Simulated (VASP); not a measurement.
# AlVN (an interface model) in VASP: work function with PBE

Aim: the work function of AlVN (an interface model) with PBE.

Everything below comes from runs of VASP 6.6.1. Logs are shortened: lines on timing, memory, paths and dates and some standing lists are left out, and cuts for length are marked.

## 1. Starting point

The cell holds a interface, 9 atoms: a = 2.912 Å, b = 2.912 Å, c = 21.989 Å, α = 90.00°, β = 90.00°, γ = 90.00°.

The cell was built by a generator and needn't be a form met in nature.

## 2. Work function, PBE

INCAR

```
  PREC = Accurate
  ENCUT = 520
  EDIFF = 1E-6
  ISMEAR = 1
  SIGMA = 0.1
  LREAL = False
  LASPH = True
  NELM = 150
  ALGO = Fast
  ISIF = 2
  LWAVE = False
  LCHARG = True
  LDIPOL = True
  IDIPOL = 3
  DIPOL = 0.5 0.5 0.457
  GGA = PE
  LVHAR = True
  LVACPOTAV = True
  KPAR = 2
```

KPOINTS

```
Automatic mesh
0
Gamma
  11 11 1
```

POSCAR

```
AlVN                                    
1.0
    2.9124880100      0.0000000000      0.0000000000
    0.0000000000      2.9124880100      0.0000000000
    0.0000000000      0.0000000000     21.9889459200
  V               N               Al            
     3     3     3
Selective dynamics
Direct
     0.0000000000000000    0.0000000000000000    0.2728643800000015   F   F   F
     0.5000000000000000    0.5000000000000000    0.3664275977865589   T   T   T
     0.0000000000000000    0.0000000000000000    0.4523536885782138   T   T   T
     0.5000000000000000    0.5000000000000000    0.2728643800000015   F   F   F
     0.0000000000000000    0.0000000000000000    0.3619748965504653   T   T   T
     0.5000000000000000    0.5000000000000000    0.4654269560240205   T   T   T
     0.5000000000000000    0.5000000000000000    0.5551861449900856   T   T   T
     0.0000000000000000    0.0000000000000000    0.6432520301342023   T   T   T
     0.5000000000000000    0.5000000000000000    0.7340186647910982   T   T   T
```

Potentials or basis: VASP PAW PBE potentials, release 64 (V_sv, N, Al).

The run is started by

```console
$ cat potpaw_PBE.64/V_sv/POTCAR potpaw_PBE.64/N/POTCAR potpaw_PBE.64/Al/POTCAR > POTCAR
$ mpirun -np 2 vasp_std > vasp.out
```

OUTCAR:

```text
PREC = Accurate
   ENCUT = 520
   EDIFF = 1E-6
   ISMEAR = 1
   LREAL = False
   LASPH = True
   NELM = 150
   ISIF = 2
   GGA = PE

 ion  position               nearest neighbor table
   1  0.000  0.000  0.273-   5 1.96   4 2.06   4 2.06   4 2.06   4 2.06   2 2.91   2 2.91   2 2.91
                             2 2.91
   2  0.500  0.500  0.366-   4 2.06   5 2.06   5 2.06   5 2.06   5 2.06   6 2.18   3 2.79   3 2.79
                             3 2.79   3 2.79   1 2.91   1 2.91   1 2.91   1 2.91
   3  0.000  0.000  0.452-   5 1.99   6 2.08   6 2.08   6 2.08   6 2.08   2 2.79   2 2.79   2 2.79
                             2 2.79   7 3.06   7 3.06   7 3.06   7 3.06
   4  0.500  0.500  0.273-   2 2.06   1 2.06   1 2.06   1 2.06   1 2.06
   5  0.000  0.000  0.362-   1 1.96   3 1.99   2 2.06   2 2.06   2 2.06   2 2.06
   6  0.500  0.500  0.465-   7 1.97   3 2.08   3 2.08   3 2.08   3 2.08   2 2.18
   7  0.500  0.500  0.555-   6 1.97   8 2.83   8 2.83   8 2.83   8 2.83   3 3.06   3 3.06   3 3.06
                             3 3.06
   8  0.000  0.000  0.643-   7 2.83   7 2.83   7 2.83   7 2.83   9 2.87   9 2.87   9 2.87   9 2.87

   9  0.500  0.500  0.734-   8 2.87   8 2.87   8 2.87   8 2.87

  LATTYP: Found a simple tetragonal cell.
 ALAT       =     2.9124880100
 C/A-ratio  =     7.5498837573

  Lattice vectors:

 A1 = (   2.9124880100,   0.0000000000,   0.0000000000)
 A2 = (   0.0000000000,   2.9124880100,   0.0000000000)
 A3 = (   0.0000000000,   0.0000000000,  21.9889459200)

Analysis of symmetry for initial positions (statically):
=====================================================================
 Subroutine PRICEL returns:
 Original cell was already a primitive cell.

 Routine SETGRP: Setting up the symmetry group for a
 simple tetragonal supercell.

 Subroutine GETGRP returns: Found  8 space group operations
 (whereof  8 operations were pure point group operations)
 out of a pool of 16 trial point group operations.

The static configuration has the point symmetry C_4v.

Analysis of symmetry for dynamics (positions and initial velocities):
=====================================================================
 Subroutine PRICEL returns:
 Original cell was already a primitive cell.

 Routine SETGRP: Setting up the symmetry group for a
 simple tetragonal supercell.

 Subroutine GETGRP returns: Found  8 space group operations
 (whereof  8 operations were pure point group operations)
 out of a pool of 16 trial point group operations.

The dynamic configuration has the point symmetry C_4v.

Analysis of constrained symmetry for selective dynamics:
=====================================================================
 Subroutine PRICEL returns:
 Original cell was already a primitive cell.

 Routine SETGRP: Setting up the symmetry group for a
 simple tetragonal supercell.

 Subroutine GETGRP returns: Found  8 space group operations
 (whereof  8 operations were pure point group operations)
 out of a pool of 16 trial point group operations.

The constrained configuration has the point symmetry C_4v.

 Subroutine INISYM returns: Found  8 space group operations
 (whereof  8 operations are pure point group operations),
 and found     1 'primitive' translations

----------------------------------------------------------------------------------------

                                     Primitive cell

  volume of cell :     186.5231

  direct lattice vectors                    reciprocal lattice vectors
     2.912488010  0.000000000  0.000000000     0.343349053  0.000000000  0.000000000
     0.000000000  2.912488010  0.000000000     0.000000000  0.343349053  0.000000000
     0.000000000  0.000000000 21.988945920     0.000000000  0.000000000  0.045477396

  length of vectors
     2.912488010  2.912488010 21.988945920     0.343349053  0.343349053  0.045477396

  position of ions in fractional coordinates (direct lattice)
     0.000000000  0.000000000  0.272864380
     0.500000000  0.500000000  0.366427598
     0.000000000  0.000000000  0.452353689
     0.500000000  0.500000000  0.272864380
     0.000000000  0.000000000  0.361974897
     0.500000000  0.500000000  0.465426956
     0.500000000  0.500000000  0.555186145
     0.000000000  0.000000000  0.643252030
     0.500000000  0.500000000  0.734018665

  ion indices of the primitive-cell ions
   primitive index   ion index
                 1           1
                 2           2
                 3           3
                 4           4
                 5           5
                 6           6
                 7           7
                 8           8
                 9           9

----------------------------------------------------------------------------------------

 KPOINTS: Automatic mesh

Automatic generation of k-mesh.
 Grid dimensions read from file:
 generate k-points for:   11   11    1

 Generating k-lattice:

  Cartesian coordinates                     Fractional coordinates (reciprocal lattice)
     0.031213550  0.000000000  0.000000000     0.090909091  0.000000000  0.000000000
     0.000000000  0.031213550  0.000000000     0.000000000  0.090909091  0.000000000
     0.000000000  0.000000000  0.045477396     0.000000000  0.000000000  1.000000000

  Length of vectors
     0.031213550  0.031213550  0.045477396

  Shift w.r.t. Gamma in fractional coordinates (k-lattice)
     0.000000000  0.000000000  0.000000000

 Subroutine IBZKPT returns following result:
 ===========================================

 Found     21 irreducible k-points:

 Following reciprocal coordinates:
            Coordinates               Weight
  0.000000  0.000000  0.000000      1.000000
  0.090909  0.000000  0.000000      4.000000
  0.181818  0.000000  0.000000      4.000000
  0.272727  0.000000  0.000000      4.000000
  0.363636  0.000000  0.000000      4.000000
  0.454545  0.000000  0.000000      4.000000
[... 13 lines left out ...]
  0.454545  0.363636  0.000000      8.000000
  0.454545  0.454545  0.000000      4.000000
   k-points           NKPTS =     21   k-points in BZ     NKDIM =     21   number of bands    NBANDS=     37
   number of dos      NEDOS =    301   number of ions     NIONS =      9
   total plane-waves  NPLWV =  96768
   dimension x,y,z NGX =    24 NGY =   24 NGZ =  168
   dimension x,y,z NGXF=    48 NGYF=   48 NGZF=  336
   ions per type =               3   3   3
   NGX,Y,Z   is equivalent  to a cutoff of  13.70, 13.70, 12.70 a.u.
   NGXF,Y,Z  is equivalent  to a cutoff of  27.40, 27.40, 25.40 a.u.
 SYSTEM =  unknown system
   PREC   = accura    normal or accurate (medium, high low for compatibility)
   ISTART =      0    job   : 0-new  1-cont  2-samecut
   ICHARG =      2    charge: 1-file 2-atom 10-const
   ISPIN  =      1    spin polarized calculation?
   LNONCOLLINEAR =      F non collinear calculations
   LSORBIT =      F    spin-orbit coupling
   LASPH  =      T    aspherical Exc in radial PAW
   ENCUT  =  520.0 eV  38.22 Ry    6.18 a.u.   5.42  5.42 40.88*2*pi/ulx,y,z
   NELM   =    150;   NELMIN=  2; NELMDL= -5     # of ELM steps
   EDIFF  = 0.1E-05   stopping-criterion for ELM
   LREAL  =      F    real-space projection
   EDIFFG = 0.1E-04   stopping-criterion for IOM
   NSW    =      0    number of steps for IOM
   IBRION =     -1    ionic relax: 0-MD 1-quasi-New 2-CG
   NFREE  =      0    steps in history (QN), initial steepest desc. (CG)
   ISIF   =      2    stress and relaxation
   ISYM   =      2    0-nonsym 1-usesym 2-fastsym
   POTIM  = 0.5000    time-step for ionic-motion
   TEBEG  =    0.0;   TEEND  =   0.0 temperature during run
   PSTRESS=    0.0 pullay stress
   NELECT =      63.0000    total number of electrons
   NUPDOWN=      -1.0000    fix difference up-down
   EMIN   =  10.00;   EMAX   =-10.00  energy-range for DOS
   EFERMI =   0.00;   METHOD = LEGACY
   ISMEAR =     1;   SIGMA  =   0.10  broadening in eV -4-tet -1-fermi 0-gaus
   EFERMI_NEDOS =   21; number of points for ismear=-14 and -15
   IALGO  =     68    algorithm
   IMIX   =      4    mixing-type and parameters
     AMIX     =   0.40;   BMIX     =  1.00
     AMIX_MAG =   1.60;   BMIX_MAG =  1.00
  volume/ion in A,a.u.               =      20.72       139.86
  Fermi-wavevector in a.u.,A,eV,Ry     =   1.140103  2.154482 17.685329  1.299835
  Thomas-Fermi vector in A             =   2.276806
   LORBIT       =      0    0 simple, 1 ext, 2 COOP (PROOUT), +10 PAW based schemes
   GGA     = PE    functional components
   LHFCALC =     F    Hartree Fock is set to
   AEXX    =    0.0000 exact exchange contribution
   IVDW    =     0    specifies the selected vdW correction
   LEPSILON=     F    determine dielectric tensor
   LRPA    =     F    only Hartree local field effects (RPA)
 non-spin polarized calculation
 RMM-DIIS sequential band-by-band and
 Methfessel and Paxton  Order N= 1 SIGMA  =   0.10
  energy-cutoff  :      520.00
  volume of cell :      186.52
 maximum number of plane-waves:      5081
 NGX is ok and might be reduce to    24
   NGX = 11   NGY = 11   NGZ = 81

 dipolmoment           0.000000      0.000000     -0.008528 electrons x Angstroem

 number of electron      63.0000018 magnetization

 dipolmoment           0.000000      0.000000      0.037191 electrons x Angstroem

 Free energy of the ion-electron system (eV)
  ---------------------------------------------------
  ext. energy  EPLUGINS =         0.00000000
  ---------------------------------------------------
  free energy    TOTEN  =       -67.67608542 eV

  energy without entropy =      -67.67750393  energy(sigma->0) =      -67.67655825

 E-fermi :   3.8385     XC(G=0):  -7.4563

 val. band max:        3.8308223661   @ k =   0.4545   0.0000   0.0000
 cond. band min:       3.8444556763   @ k =   0.4545   0.3636   0.0000
 fundamental gap:      0.0136333102
 Fermi energy:         3.8385146108

 k-point     1 :       0.0000    0.0000    0.0000
  band No.  band energies     occupation
      1     -61.4570      2.00000
      2     -61.3351      2.00000
      3     -61.2554      2.00000
      4     -35.3777      2.00000
      5     -35.2300      2.00000
      6     -35.2300      2.00000
[... 829 lines left out ...]
     36       5.1420     -0.00000
     37       6.0573      0.00000

------------------------ aborting loop because EDIFF is reached ----------------------------------------

  FORCE on cell =-STRESS in cart. coord.  units (eV):
  Direction    XX          YY          ZZ          XY          YZ          ZX
  --------------------------------------------------------------------------------------
  -------------------------------------------------------------------------------------
  Total       -5.2183975     -5.2183975     -0.1523886      0.0000000      0.0000000     -0.0000000
  in kB      -44.8244570    -44.8244570     -1.3089723      0.0000000      0.0000000     -0.0000000
  external PRESSURE =     -30.3192954 kB  Pullay stress =       0.0000000 kB

 VOLUME and BASIS-vectors are now :
 -----------------------------------------------------------------------------
  energy-cutoff  :      520.00
  volume of cell :      186.52
      direct lattice vectors                 reciprocal lattice vectors
     2.912488010  0.000000000  0.000000000     0.343349053  0.000000000  0.000000000
     0.000000000  2.912488010  0.000000000     0.000000000  0.343349053  0.000000000
     0.000000000  0.000000000 21.988945920     0.000000000  0.000000000  0.045477396

 POSITION                                       TOTAL-FORCE (eV/Angst)
 -----------------------------------------------------------------------------------
      0.00000      0.00000      6.00000        -0.000000      0.000000      1.434595
      1.45624      1.45624      8.05736        -0.000000     -0.000000     -0.004819
      0.00000      0.00000      9.94678        -0.000000      0.000000     -0.017573
      1.45624      1.45624      6.00000        -0.000000     -0.000000     -1.393911
      0.00000      0.00000      7.95945        -0.000000     -0.000000     -0.013501
      1.45624      1.45624     10.23425        -0.000000      0.000000      0.006842
      1.45624      1.45624     12.20796        -0.000000      0.000000     -0.013798
      0.00000      0.00000     14.14443        -0.000000      0.000000     -0.017304
      1.45624      1.45624     16.14030         0.000000      0.000000      0.019469
 -----------------------------------------------------------------------------------
    total drift:                                0.000000     -0.000000     -0.001308

  FREE ENERGIE OF THE ION-ELECTRON SYSTEM (eV)
  ---------------------------------------------------
  free  energy   TOTEN  =       -67.6760854179 eV

  energy  without entropy=      -67.6775039265  energy(sigma->0) =      -67.67655825

 vacuum level on the upper side and lower side of the slab         8.021         7.232
```

Run time: 4 min. Hardware: 2 MPI ranks of Intel Xeon Platinum 8259CL at 2.50GHz (Skylake/Cascade Lake), shared host; peak memory 0.36 GiB.

Results:

```
Free energy                     : -67.6761 eV
Largest force                   : 1.435 eV/Å
Band gap on the k mesh          : none (metal or under the smearing width)
Work function of the upper face : 4.18 eV
Work function of the lower face : 3.39 eV
```

Forces in eV/Å, atoms in the order of the input:
```
V    0.000  0.000  1.435
V    0.000  0.000 -0.005
V    0.000  0.000 -0.018
N    0.000  0.000 -1.394
N    0.000  0.000 -0.014
N    0.000  0.000  0.007
Al   0.000  0.000 -0.014
Al   0.000  0.000 -0.017
Al   0.000  0.000  0.019
```

Caveat: the run has no spin polarisation. With open d or f shells a metallic result of PBE can be an artefact of self-interaction; +U or a hybrid may open a gap.
